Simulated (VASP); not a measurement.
# Adsorption sites of N on Ta(100), part 3 of 6

Which site of Ta(100) does N prefer, and what does it do to the work function?

VASP 6.6.1, plane waves and PAW; the level of theory is named at each step.

So far. Step 3 (The bulk reference, job self-consistent run, k-mesh …): The run ends at a pressure of -0.16 GPa. Step 4 (Surface relaxation): The run ended after 9 ionic steps, 0.436 eV below its first step, once the forces on the free atoms met EDIFFG = -0.03.

### Step 5. Vacuum level and density of states

Level of this step: PBE; plane waves and PAW (Ta) (VASP).

A static run writes the electrostatic potential without exchange and correlation (LVHAR), which is flat in the vacuum and gives the level to count from. The dipole correction cancels the field that unlike faces would set up across the vacuum.

Contents of INCAR:

```
SYSTEM = Ta
PREC = Normal
ENCUT = 440
EDIFF = 1E-06
NELM = 120
ISMEAR = 1
SIGMA = 0.15
LREAL = Auto
ALGO = Fast
GGA = PE
NBANDS = 56
LASPH = .TRUE.
LORBIT = 11
LWAVE = .FALSE.
LCHARG = .FALSE.
KPAR = 2
NCORE = 2
IDIPOL = 3
LDIPOL = .TRUE.
DIPOL = 0.5 0.5 0.497
LVHAR = .TRUE.
LVACPOTAV = .TRUE.
NEDOS = 1500
```

Contents of POSCAR:

```
Ta
1.0
    6.6200000000      0.0000000000      0.0000000000
    0.0000000000      6.6200000000      0.0000000000
    0.0000000000      0.0000000000     19.9650000000
Ta
16
Selective dynamics
Direct
    0.2500000000      0.2500000000      0.3756574000  F F F
    0.7500000000      0.2500000000      0.3756574000  F F F
    0.2500000000      0.7500000000      0.3756574000  F F F
    0.7500000000      0.7500000000      0.3756574000  F F F
    0.0000000000      0.0000000000      0.4585524700  F F F
    0.5000000000      0.0000000000      0.4585524700  F F F
    0.0000000000      0.5000000000      0.4585524700  F F F
    0.5000000000      0.5000000000      0.4585524700  F F F
    0.2500000000      0.2500000000      0.5409348640  T T T
    0.7500000000      0.2500000000      0.5409348640  T T T
    0.2500000000      0.7500000000      0.5409348640  T T T
    0.7500000000      0.7500000000      0.5409348640  T T T
    0.0000000000      0.0000000000      0.6148455992  T T T
    0.5000000000      0.0000000000      0.6148455992  T T T
    0.0000000000      0.5000000000      0.6148455992  T T T
    0.5000000000      0.5000000000      0.6148455992  T T T
```

Contents of KPOINTS:

```
Automatic mesh
0
Gamma
4 4 1
0 0 0
```

PAW data sets: Ta (PBE family, release 64).

On the command line:

```sh
$ mpirun -np 4 vasp_std
```

The program printed:

```text
[... set-up lines as in an earlier step ...]
 entering main loop
       N       E                     dE             d eps       ncg     rms          rms(c)
DAV:   1     0.300875503084E+03    0.30088E+03   -0.23870E+04   672   0.935E+02
DAV:   2    -0.130805043763E+03   -0.43168E+03   -0.39963E+03  1008   0.167E+02
DAV:   3    -0.191597615564E+03   -0.60793E+02   -0.58224E+02   832   0.660E+01
DAV:   4    -0.196723571263E+03   -0.51260E+01   -0.49430E+01  1120   0.176E+01
DAV:   5    -0.196907963610E+03   -0.18439E+00   -0.18152E+00  1096   0.338E+00    0.499E+01
RMM:   6    -0.193238746842E+03    0.36692E+01   -0.21113E+02   928   0.250E+01    0.258E+01
RMM:   7    -0.256508993153E+03   -0.63270E+02   -0.21215E+02  1055   0.238E+01    0.281E+01
RMM:   8    -0.181014875248E+03    0.75494E+02   -0.11552E+02   858   0.199E+01    0.141E+01
RMM:   9    -0.174131908677E+03    0.68830E+01   -0.16555E+01   777   0.107E+01    0.511E+00
RMM:  10    -0.174279937306E+03   -0.14803E+00   -0.15052E+01  1011   0.691E+00    0.171E+00
RMM:  11    -0.174473284682E+03   -0.19335E+00   -0.22740E+00  1059   0.308E+00    0.134E+00
RMM:  12    -0.174504496091E+03   -0.31211E-01   -0.29495E-01  1045   0.106E+00    0.990E-01
RMM:  13    -0.174533098757E+03   -0.28603E-01   -0.22715E-01   966   0.901E-01    0.810E-01
RMM:  14    -0.174506361377E+03    0.26737E-01   -0.56023E-02   906   0.554E-01    0.495E-01
RMM:  15    -0.174501779584E+03    0.45818E-02   -0.72098E-02  1053   0.464E-01    0.133E-01
RMM:  16    -0.174504995715E+03   -0.32161E-02   -0.28593E-02  1101   0.274E-01    0.191E-01
RMM:  17    -0.174504248512E+03    0.74720E-03   -0.28355E-03   872   0.135E-01    0.150E-01
RMM:  18    -0.174503750584E+03    0.49793E-03   -0.23548E-03  1025   0.927E-02    0.594E-02
RMM:  19    -0.174503841760E+03   -0.91176E-04   -0.12506E-03  1075   0.605E-02    0.315E-02
RMM:  20    -0.174503883503E+03   -0.41743E-04   -0.31119E-04  1055   0.338E-02    0.303E-02
RMM:  21    -0.174503912181E+03   -0.28678E-04   -0.91837E-05  1087   0.194E-02    0.197E-02
RMM:  22    -0.174503924176E+03   -0.11995E-04   -0.20594E-05   896   0.103E-02    0.136E-02
RMM:  23    -0.174503954074E+03   -0.29898E-04   -0.13266E-04  1143   0.193E-02    0.118E-02
RMM:  24    -0.174503966861E+03   -0.12787E-04   -0.11654E-05   865   0.849E-03    0.524E-03
RMM:  25    -0.174503981250E+03   -0.14389E-04   -0.98990E-06   854   0.576E-03    0.223E-03
RMM:  26    -0.174503995867E+03   -0.14617E-04   -0.13635E-06   498   0.319E-03    0.216E-03
RMM:  27    -0.174504009956E+03   -0.14090E-04   -0.13610E-06   481   0.204E-03    0.163E-03
RMM:  28    -0.174504011975E+03   -0.20190E-05   -0.79690E-07   433   0.218E-03    0.512E-04
RMM:  29    -0.174504013880E+03   -0.19042E-05   -0.75893E-07   429   0.188E-03    0.692E-04
RMM:  30    -0.174504014049E+03   -0.16958E-06   -0.23865E-07   360   0.125E-03
 -----------------------------------------------------------------------------
|                                                                             |
|           W    W    AA    RRRRR   N    N  II  N    N   GGGG   !!!           |
|           W    W   A  A   R    R  NN   N  II  NN   N  G    G  !!!           |
|           W    W  A    A  R    R  N N  N  II  N N  N  G       !!!           |
|           W WW W  AAAAAA  RRRRR   N  N N  II  N  N N  G  GGG   !            |
|           WW  WW  A    A  R   R   N   NN  II  N   NN  G    G                |
|           W    W  A    A  R    R  N    N  II  N    N   GGGG   !!!           |
|                                                                             |
|     Did not find any points to average over, which means that no vacuum     |
|     field-free region was found. Please increase the size of  your cell     |
|     in the dimension of the dipole correction to obtain accurate            |
|     workfunction values.                                                    |
|                                                                             |
 -----------------------------------------------------------------------------

   1 F= -.17450401E+03 E0= -.17450889E+03  d E =0.146155E-01
```

Wall time 1.9 min (4 MPI ranks of AMD EPYC 7R43, shared host); peak memory 1.1 GiB; 7.1 min of CPU time.

OUTCAR, selected parts (step 5):

```text
   NELECT =      80.0000    total number of electrons

 dipolmoment           0.000000      0.000000     -0.050871 electrons x Angstroem

 E-fermi :  -0.3791

 k-point     1 :       0.0000    0.0000    0.0000
  band No.  band energies     occupation
    ...
     35      -0.5216      2.03823
     36      -0.5100      2.01254
     37      -0.5100      2.01254
     38      -0.4224      1.46653
     39      -0.3899      1.12075
     40      -0.3111      0.31262
     41      -0.3111      0.31262
     42      -0.2482     -0.01294
     43      -0.2482     -0.01294
     44      -0.0651     -0.01168
    ...

  Total      -19.3257184    -19.3257184     -5.8111433      0.0000000      0.0000000      0.0000000
  in kB      -35.3884006    -35.3884006    -10.6411086      0.0000000      0.0000000      0.0000000
  external PRESSURE =     -27.1393033 kB  Pullay stress =       0.0000000 kB

 POSITION                                       TOTAL-FORCE (eV/Angst)
 -----------------------------------------------------------------------------------
      1.65500      1.65500      7.50000         0.000000     -0.000000      0.861113
      4.96500      1.65500      7.50000         0.000000     -0.000000      0.861113
      1.65500      4.96500      7.50000         0.000000      0.000000      0.861113
      4.96500      4.96500      7.50000         0.000000     -0.000000      0.861113
      0.00000      0.00000      9.15500         0.000000      0.000000     -0.867898
      3.31000      0.00000      9.15500         0.000000     -0.000000     -0.867898
      0.00000      3.31000      9.15500         0.000000     -0.000000     -0.867898
      3.31000      3.31000      9.15500        -0.000000     -0.000000     -0.867898
      1.65500      1.65500     10.79976        -0.000000     -0.000000      0.025299
      4.96500      1.65500     10.79976         0.000000     -0.000000      0.025299
      1.65500      4.96500     10.79976         0.000000      0.000000      0.025299
      4.96500      4.96500     10.79976         0.000000     -0.000000      0.025299
      0.00000      0.00000     12.27539         0.000000      0.000000     -0.018513
      3.31000      0.00000     12.27539        -0.000000      0.000000     -0.018513
      0.00000      3.31000     12.27539         0.000000     -0.000000     -0.018513
      3.31000      3.31000     12.27539        -0.000000      0.000000     -0.018513
 -----------------------------------------------------------------------------------
    total drift:                                0.000000      0.000000      0.003210

  FREE ENERGIE OF THE ION-ELECTRON SYSTEM (eV)
  ---------------------------------------------------
  free  energy   TOTEN  =      -174.5040140493 eV

  energy  without entropy=     -174.5186295426  energy(sigma->0) =     -174.50888588

 vacuum level on the upper side and lower side of the slab         3.401         3.611

[... 6 parts as in an earlier step ...]

[... 11 further parts left out ...]
```

This step gave:

- electronic cycles: 30
- Fermi energy: -0.3791 eV
- dipole moment: 0, 0, -0.05087 e·Å
- vacuum levels: 3.401, 3.611 eV
- work functions of the upper and lower face: 3.780, 3.990 eV

Zero at the Fermi level. Planar average of the electrostatic potential against height:

```tsv
height (Å)	planar average of the electrostatic potential (eV)
0.0	3.93
0.5	3.99
1.0	3.99
1.5	3.99
2.0	3.99
2.5	3.99
3.0	3.99
3.5	3.98
4.0	3.96
4.5	3.92
5.0	3.77
5.5	3.37
6.0	2.25
6.5	-0.722
7.0	-4.70
7.5	-6.70
8.0	-6.06
8.5	-5.58
9.0	-6.40
9.5	-6.27
10.0	-5.72
10.5	-6.15
11.0	-6.74
11.5	-7.07
12.0	-7.22
12.5	-6.14
13.0	-2.91
13.5	0.912
14.0	2.76
14.5	3.43
15.0	3.66
15.5	3.74
16.0	3.77
16.5	3.78
17.0	3.78
17.5	3.78
18.0	3.78
18.5	3.78
19.0	3.78
19.5	3.78
```

Density of states in the PAW spheres, an atom over height of the layer and energy from the Fermi level.

Ten even steps from '0' (0.00 states/eV) to '9' (2.73 states/eV), each cell a mean:
```
9328
5224
4223
3444
3343
5676
4444
2322
1332
2332
2343
1221
1221
0110
0110
0000
0000
0000
0000
0000
0000
0000
```
Columns: height of the layer (Å) from 7.5 to 12.3 (not evenly spaced); rows upwards: energy from the Fermi level (eV) from -7.9 to 0.5.

Force by atom:

```tsv
atom	x (eV/Å)	y (eV/Å)	z (eV/Å)	size
Ta1	0.000	0.000	0.861	0.861
Ta2	0.000	0.000	0.861	0.861
Ta3	0.000	0.000	0.861	0.861
Ta4	0.000	0.000	0.861	0.861
Ta5	0.000	0.000	-0.868	0.868
Ta6	0.000	0.000	-0.868	0.868
Ta7	0.000	0.000	-0.868	0.868
Ta8	0.000	0.000	-0.868	0.868
Ta9	0.000	0.000	0.025	0.025
Ta10	0.000	0.000	0.025	0.025
Ta11	0.000	0.000	0.025	0.025
Ta12	0.000	0.000	0.025	0.025
Ta13	0.000	0.000	-0.019	0.019
Ta14	0.000	0.000	-0.019	0.019
Ta15	0.000	0.000	-0.019	0.019
Ta16	0.000	0.000	-0.019	0.019
```

The map of layer states is cut here 0.5 eV above the Fermi level, so it leaves out the states above that.

The vacuum level lies 3.78 eV above the Fermi level at the upper face; the two faces differ by 0.21 eV, the step that the slab's dipole of -0.051 e·Å makes.

VASP counts the dipole in electrons times Å, so a positive number points the physical dipole along −c.

The program found no field-free point at its default tolerance, but its printed level agrees with the flat part of the planar average.

On this mesh the fine structure of the density of states is sampling noise, and high empty states may be cut by the number of bands.

### Step 6. Relaxing the atoms

This step: PBE; plane waves and PAW (N) (VASP 6.6.1).

System of this step: N2. The cell holds 2 atoms: 2 N. Cell: a = 11.000 Å, b = 11.500 Å, c = 14.000 Å, α = 90.0°, β = 90.0°, γ = 90.0°. Vacuum lies along a, b and c.

The reference for N is the N2 molecule, relaxed in a box at the cutoff of the large cell.

Contents of INCAR:

```
SYSTEM = N
PREC = Normal
ENCUT = 440
EDIFF = 1E-05
NELM = 120
ISMEAR = 0
SIGMA = 0.01
LREAL = .FALSE.
ALGO = Fast
GGA = PE
NBANDS = 11
LORBIT = 11
LWAVE = .FALSE.
LCHARG = .FALSE.
NCORE = 4
IBRION = 2
NSW = 20
ISIF = 2
EDIFFG = -0.03
POTIM = 0.4
MAXMIX = 40
ISYM = 0
```

Contents of POSCAR:

```
N
1.0
   11.0000000000      0.0000000000      0.0000000000
    0.0000000000     11.5000000000      0.0000000000
    0.0000000000      0.0000000000     14.0000000000
N
2
Direct
    0.5000000000      0.5000000000      0.4607142900
    0.5000000000      0.5000000000      0.5392857100
```

Contents of KPOINTS:

```
Automatic mesh
0
Gamma
1 1 1
0 0 0
```

Potentials, in the order of the species: N (PBE family, release 64).

On the command line:

```sh
$ mpirun -np 4 vasp_gam
```

The program printed:

```text
[banner, memory and clock lines left out]
running    4 mpi-ranks, on    1 nodes
 distrk:  each k-point on    4 cores,    1 groups
 distr:  one band on    4 cores,    1 groups

 POSCAR found type information on POSCAR N
 POSCAR found :  1 types and       2 ions
 LDA part: xc-table for (Slater+PW92), standard interpolation
 POSCAR, INCAR and KPOINTS ok, starting setup
 FFT: planning ... GRIDC
 FFT: planning ... GRID_SOFT
 FFT: planning ... GRID
 WAVECAR not read
 entering main loop
       N       E                     dE             d eps       ncg     rms          rms(c)
DAV:   1     0.100426613299E+03    0.10043E+03   -0.17556E+03    30   0.369E+02
DAV:   2     0.164687890453E+02   -0.83958E+02   -0.83618E+02    41   0.761E+01
DAV:   3    -0.156765098365E+02   -0.32145E+02   -0.32061E+02    25   0.834E+01
DAV:   4    -0.174950388813E+02   -0.18185E+01   -0.18140E+01    28   0.264E+01
DAV:   5    -0.175110607534E+02   -0.16022E-01   -0.16022E-01    25   0.229E+00    0.803E+00
RMM:   6    -0.167744211108E+02    0.73664E+00   -0.86204E-01    22   0.603E+00    0.455E+00
RMM:   7    -0.166134072615E+02    0.16101E+00   -0.12342E+00    22   0.686E+00    0.116E+00
RMM:   8    -0.166115843291E+02    0.18229E-02   -0.23356E-01    22   0.357E+00    0.557E-01
RMM:   9    -0.166017277622E+02    0.98566E-02   -0.29213E-02    22   0.134E+00    0.691E-02
RMM:  10    -0.166036169580E+02   -0.18892E-02   -0.99292E-03    22   0.605E-01    0.109E-01
RMM:  11    -0.166045909784E+02   -0.97402E-03   -0.14352E-03    22   0.296E-01    0.215E-02
RMM:  12    -0.166048711696E+02   -0.28019E-03   -0.16850E-04    22   0.815E-02    0.149E-02
RMM:  13    -0.166059682564E+02   -0.10971E-02   -0.21345E-04    21   0.693E-02    0.712E-03
RMM:  14    -0.166062048877E+02   -0.23663E-03   -0.11687E-04    21   0.385E-02    0.520E-03
RMM:  15    -0.166065317217E+02   -0.32683E-03   -0.62805E-05    21   0.348E-02    0.946E-03
RMM:  16    -0.166065606093E+02   -0.28888E-04   -0.18591E-05    18   0.235E-02    0.244E-03
RMM:  17    -0.166066148402E+02   -0.54231E-04   -0.92727E-06    17   0.164E-02    0.385E-03
RMM:  18    -0.166066230053E+02   -0.81650E-05   -0.90034E-07    16   0.639E-03
   1 F= -.16606623E+02 E0= -.16606623E+02  d E =-.166066E+02
 curvature:   0.00 expect dE= 0.000E+00 dE for cont linesearch  0.000E+00
 trial: gam= 0.00000 g(F)=  0.466E+00 g(S)=  0.000E+00 ort = 0.000E+00 (trialstep = 0.100E+01)
 search vector abs. value=  0.466E+00
 bond charge predicted
       N       E                     dE             d eps       ncg     rms          rms(c)
DAV:   1    -0.153196499135E+02    0.12870E+01   -0.93559E+01    22   0.776E+01    0.387E+00
RMM:   2    -0.151701076877E+02    0.14954E+00   -0.79514E-01    22   0.745E+00    0.200E+00
RMM:   3    -0.151559969558E+02    0.14111E-01   -0.79896E-02    22   0.282E+00    0.142E+00
RMM:   4    -0.151139790370E+02    0.42018E-01   -0.26306E-01    22   0.314E+00    0.281E-01
RMM:   5    -0.151189772398E+02   -0.49982E-02   -0.26903E-02    22   0.124E+00    0.125E-01
RMM:   6    -0.151218486386E+02   -0.28714E-02   -0.19026E-02    22   0.773E-01    0.157E-01
RMM:   7    -0.151234367147E+02   -0.15881E-02   -0.22795E-03    22   0.337E-01    0.713E-02
RMM:   8    -0.151240312732E+02   -0.59456E-03   -0.58927E-04    23   0.112E-01    0.764E-02
RMM:   9    -0.151242832319E+02   -0.25196E-03   -0.22578E-04    22   0.889E-02    0.277E-02
RMM:  10    -0.151243788548E+02   -0.95623E-04   -0.70447E-05    21   0.493E-02    0.116E-02
RMM:  11    -0.151244609729E+02   -0.82118E-04   -0.47079E-05    21   0.376E-02    0.508E-03
RMM:  12    -0.151244831596E+02   -0.22187E-04   -0.15405E-05    18   0.230E-02    0.737E-03
RMM:  13    -0.151244904847E+02   -0.73252E-05   -0.31800E-06    17   0.124E-02
   2 F= -.15124490E+02 E0= -.15124490E+02  d E =0.148213E+01
[...]
3 F= -.16624904E+02 E0= -.16624904E+02  d E =-.182811E-01
 curvature:  -0.08 expect dE=-0.220E-03 dE for cont linesearch -0.220E-03
 ZBRENT: interpolating
 opt :   0.0808  next Energy=   -16.625022 (dE=-0.184E-01)
 bond charge predicted
       N       E                     dE             d eps       ncg     rms          rms(c)
DAV:   1    -0.166250540661E+02   -0.15224E-03   -0.40076E-03    33   0.519E-01    0.217E-02
RMM:   2    -0.166250472791E+02    0.67870E-05   -0.27146E-05    19   0.400E-02
   4 F= -.16625047E+02 E0= -.16625047E+02  d E =-.184243E-01
 curvature:  -0.04 expect dE=-0.193E-05 dE for cont linesearch -0.193E-05
 trial: gam= 0.00000 g(F)=  0.478E-04 g(S)=  0.000E+00 ort =-0.472E-02 (trialstep = 0.816E+00)
 search vector abs. value=  0.478E-04
 reached required accuracy - stopping structural energy minimisation
```

Wall time 18 s (4 MPI ranks); peak memory 0.79 GiB; 68 s of CPU time.

Parts of OUTCAR (step 6):

```text
   k-points           NKPTS =      1   k-points in BZ     NKDIM =      1   number of bands    NBANDS=     11

   ENCUT  =  440.0 eV  32.34 Ry    5.69 a.u.  18.81 19.67 23.94*2*pi/ulx,y,z

   NELECT =      10.0000    total number of electrons

 E-fermi :  -9.9997

 k-point     1 :       0.0000    0.0000    0.0000
  band No.  band energies     occupation
      1     -28.1070      2.00000
      2     -13.4986      2.00000
      3     -11.4740      2.00000
      4     -11.4736      2.00000
      5     -10.1070      2.00000
      6      -2.1062      0.00000
      7      -2.1058      0.00000
      8      -0.1987      0.00000
      9       0.5594      0.00000
     10       0.6122      0.00000
    ...

  Total       -0.3601616     -0.3748530     -0.4576763     -0.0000044     -0.0000469     -0.0000318
  in kB       -0.3258287     -0.3391197     -0.4140478     -0.0000040     -0.0000424     -0.0000288
  external PRESSURE =      -0.3596654 kB  Pullay stress =       0.0000000 kB

 POSITION                                       TOTAL-FORCE (eV/Angst)
 -----------------------------------------------------------------------------------
      5.50000      5.75000      6.44233        -0.000010     -0.000013      0.024877
      5.50000      5.75000      7.55767         0.000010      0.000013     -0.024877
 -----------------------------------------------------------------------------------
    total drift:                               -0.000004     -0.000005     -0.000016

  FREE ENERGIE OF THE ION-ELECTRON SYSTEM (eV)
  ---------------------------------------------------
  free  energy   TOTEN  =       -16.6250472791 eV

  energy  without entropy=      -16.6250472791  energy(sigma->0) =      -16.62504728

[... 1 part as in an earlier step ...]

[... 7 further parts left out ...]
```

CONTCAR:

```
N
   1.00000000000000
    11.0000000000000000    0.0000000000000000    0.0000000000000000
     0.0000000000000000   11.5000000000000000    0.0000000000000000
     0.0000000000000000    0.0000000000000000   14.0000000000000000
  N
     2
Direct
     0.4999999980873500    0.4999999976723965    0.4601667422645952
     0.5000000019126499    0.5000000023276034    0.5398332577354047
```

The steps of the relaxation:

```tsv
step	energy less that of the first step (eV)	largest force (eV/Å)
1	0.0000	2.4581
2	1.4821	13.6772
3	-0.0183	0.1942
4	-0.0184	0.0249
```

Final coordinates:

```
N
1.0
    11.00000    0.00000    0.00000
     0.00000   11.50000    0.00000
     0.00000    0.00000   14.00000
N
2
Cartesian
  5.5000 5.7500 6.4423
  5.5000 5.7500 7.5577
```

This step gave:

- electronic cycles: 42
- electrons: 10
- free energy (TOTEN): -16.63 eV
- gap between the highest filled and lowest empty level: 8.001 eV

The run ended after 4 ionic steps, 0.018 eV below its first step, once the forces on the free atoms met EDIFFG = -0.03.

Energy at zero smearing: -16.62505 eV.

[end of part 3 of 6]

[Lines on the potential files, build, host, timing and source positions are cut from VASP's logs without a mark.]

[Logs are printed without paths, hosts, clocks, repeated set-up lines and the standing remarks that a program may print on its own settings, such as how far it seeks lower states.]

[Hosts, paths, dates, database ids (printed as entryN), source tags and the programs' standing remarks are cut or masked in the printed files.]

[Runs that stopped without an error message from VASP are left out.]

[In band tables of VASP the shares of atoms and orbitals are scaled to a sum of 1 inside the atoms' spheres.]
